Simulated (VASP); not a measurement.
Computed with optB86b-vdW, VASP's PBE PAW potentials (set 64) (plane waves; VASP 6.6.1).

Input for VASP

**INCAR**
```
SYSTEM=Mg2Si
PREC=Accurate; ENCUT=520; LREAL=.FALSE.
LASPH=.TRUE.
EDIFF=1E-7; NELM=100; ALGO=Normal
ISMEAR=-5
GGA=MK; LUSE_VDW=.TRUE.; AGGAC=0.0
PARAM1=0.1234; PARAM2=1.0
ISIF=2
LWAVE=.FALSE.; LCHARG=.TRUE.; LORBIT=11
NEDOS=601
LEFG=.TRUE.
```

**POSCAR**
```
Mg2Si
1
   -0.0000000000     3.1685671911     3.1685671911
    3.1685671911     0.0000000000     3.1685671911
    3.1685671911     3.1685671911     0.0000000000
Mg Si
2 1
Direct
  0.2500000000   0.2500000000   0.2500000000
  0.7500000000   0.7500000000   0.7500000000
  1.0000000000   0.0000000000   0.0000000000
```

KPOINTS:
```
Automatic mesh
0
Gamma
7 7 7
0 0 0
```

POTCAR, in this order: Mg Si (PBE.64 set). Program: vasp_std.

Q: Predict the energy per atom (σ→0).

A: 
- energy per atom (σ→0) = -1.676 eV/atom

OSZICAR:
```
...
DAV:   8    -0.502691477981E+01   -0.39092E-02   -0.11447E-02   368   0.943E-01    0.209E-01
DAV:   9    -0.502692838175E+01   -0.13602E-04   -0.84120E-05   496   0.730E-02    0.135E-01
DAV:  10    -0.502701196267E+01   -0.83581E-04   -0.16560E-04   360   0.890E-02    0.334E-02
DAV:  11    -0.502700866826E+01    0.32944E-05   -0.55422E-06   432   0.123E-02    0.187E-02
DAV:  12    -0.502700780819E+01    0.86007E-06   -0.16078E-05   336   0.189E-02    0.374E-03
DAV:  13    -0.502700777134E+01    0.36852E-07   -0.10798E-06   384   0.580E-03    0.206E-03
DAV:  14    -0.502700779432E+01   -0.22985E-07   -0.37470E-08   224   0.122E-03
   1 F= -.50270078E+01 E0= -.50270078E+01  d E =0.000000E+00
```

The compound is Mg2Si in the antifluorite structure. It was relaxed first.
